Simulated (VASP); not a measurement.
TaPbO4: relaxation of cell and atoms with PBE

The system is TaPbO4.

```
Ta Pb O
1.0
     5.09908    0.12060    0.01060
     0.13922    5.99446   -0.08287
    -0.24817   -0.08025    5.30313
Ta Pb O
2 2 8
Direct
  0.98490 0.16663 0.25147
  0.01886 0.82337 0.74749
  0.51940 0.29999 0.74104
  0.50755 0.68951 0.24539
  0.74917 0.38489 0.10753
  0.23932 0.38248 0.38139
  0.80088 0.07728 0.54301
  0.21476 0.07619 0.95886
  0.25982 0.62473 0.87338
  0.74779 0.63902 0.61269
  0.19647 0.89766 0.43746
  0.78496 0.90835 0.03982
```

The cell was built by a generator and needn't be a form met in nature.

- Program: VASP 6.6.1
- Task: relaxation of cell and atoms
- Functional: PBE
- Potentials or basis: VASP PAW PBE potentials, release 64 (Ta_pv, Pb_d, O)
- Cutoff: 520 eV
- k mesh: 5 × 4 × 4
- Occupations: gaussian, width 0.15 eV
- Spin: no spin polarisation
- Further INCAR settings: PREC = Normal; LREAL = Auto; ALGO = Fast; EDIFF = 1e-05; ISYM = 0; IBRION = 2; EDIFFG = -0.03; NSW = 110; ISIF = 3

```yaml
Relaxed_volume: 14.05 Å³/atom
Relaxed_cell: a = 5.201 Å, b = 6.017 Å, c = 5.391 Å, α = 90.01°, β = 92.53°, γ = 89.82°
Space_group_after_relaxing_to_0.05_Å: P2 (No. 3)
Energy_gained_by_relaxing: 70.6 meV/atom
Ionic_steps: 46
Pressure_after_relaxing: 0.0 GPa
Largest_force_after_relaxing: 0.028 eV/Å
Band_gap_on_the_k_mesh: 0.31 eV, indirect (least direct gap 0.89 eV)
```

Forces on the atoms (eV/Å):
```
Ta   0.023 -0.016  0.004
Ta   0.017 -0.013  0.002
Pb  -0.012  0.011 -0.007
Pb  -0.016  0.016 -0.001
O   -0.013  0.006  0.003
O    0.011  0.007 -0.016
O    0.006  0.015  0.004
O    0.000  0.007  0.000
O   -0.005 -0.006 -0.002
O   -0.005 -0.001  0.000
O   -0.005 -0.006  0.012
O    0.001 -0.019  0.000
```

The path:
| step | energy change (eV) | largest force (eV/Å) | pressure (GPa) | volume (Å³) |
| --- | --- | --- | --- | --- |
| 1 | 0.0000 | 2.5247 | 7.18 | 161.99 |
| 3 | -0.4844 | 1.1710 | -1.34 | 168.35 |
| 5 | -0.6061 | 0.8983 | 0.43 | 168.30 |
| 7 | -0.6741 | 0.6403 | 0.25 | 168.95 |
| 9 | -0.7049 | 0.4730 | -0.57 | 169.74 |
| 11 | -0.7256 | 0.3904 | 0.31 | 169.02 |
| 13 | -0.7416 | 0.2596 | -0.22 | 169.02 |
| 15 | -0.7524 | 0.3803 | 0.22 | 168.41 |
| 17 | -0.7741 | 0.3554 | 0.40 | 168.16 |
| 19 | -0.7791 | 0.4344 | 0.51 | 168.03 |
| 21 | -0.8018 | 0.3678 | -0.35 | 168.52 |
| 23 | -0.8219 | 0.2572 | 0.20 | 168.10 |
| 25 | -0.8303 | 0.2160 | 0.14 | 168.20 |
| 27 | -0.8343 | 0.2001 | -0.08 | 168.46 |
| 29 | -0.8401 | 0.1728 | 0.02 | 168.43 |
| 31 | -0.8442 | 0.1143 | 0.11 | 168.46 |
| 33 | -0.8456 | 0.0777 | -0.12 | 168.66 |
| 35 | -0.8465 | 0.0691 | 0.04 | 168.54 |
| 37 | -0.8471 | 0.0440 | 0.00 | 168.57 |
| 39 | -0.8471 | 0.0479 | -0.03 | 168.58 |
| 41 | -0.8474 | 0.0365 | -0.01 | 168.59 |
| 43 | -0.8474 | 0.0534 | -0.02 | 168.59 |
| 45 | -0.8474 | 0.0479 | -0.01 | 168.59 |
| 46 | -0.8476 | 0.0284 | 0.01 | 168.58 |

Final structure:
```
CELL_PARAMETERS angstrom
5.20132 0.00869 0.01223
0.00840 6.01739 0.00011
-0.25041 -0.00068 5.38553
ATOMIC_POSITIONS crystal
Ta 0.00250 0.17637 0.24511
Ta 0.00098 0.82791 0.74522
Pb 0.50118 0.28830 0.74560
Pb 0.50203 0.68249 0.24493
O 0.75069 0.38384 0.13096
O 0.25360 0.38282 0.35970
O 0.83238 0.08453 0.54402
O 0.17090 0.08524 0.94527
O 0.25367 0.63386 0.89666
O 0.75202 0.63293 0.59322
O 0.22622 0.89579 0.44070
O 0.77771 0.89602 0.04816
```

Levels at points of the mesh, in eV from the valence-band top:
| k point | band 47 | band 48 | band 49 | band 50 | band 51 | band 52 |
| --- | --- | --- | --- | --- | --- | --- |
| (0.00, 0.00, 0.00) | -1.46 | -1.16 | -0.81 | 0.44 | 3.48 | 3.50 |
| (0.00, 0.50, 0.00) | -1.38 | -1.32 | -0.55 | 1.01 | 3.20 | 3.64 |
| (0.00, 0.00, 0.50) | -1.37 | -1.35 | -0.58 | 0.31 | 3.46 | 3.53 |
| (0.00, 0.50, 0.50) | -1.57 | -1.38 | -0.34 | 0.67 | 3.50 | 3.73 |

It took 19 min on 4 MPI ranks on Intel(R) Xeon(R) Platinum 8259CL CPU @ 2.50GHz (Skylake/Cascade Lake) (shared host), peak memory 0.35 GiB a rank.

Caveat: spin-orbit coupling is left out, which as a rule narrows the gap of such compounds by several tenths of an eV; an odd mesh through Γ misses points on the zone boundary, where band edges often lie. As with any semilocal functional, this PBE gap is likely too small.
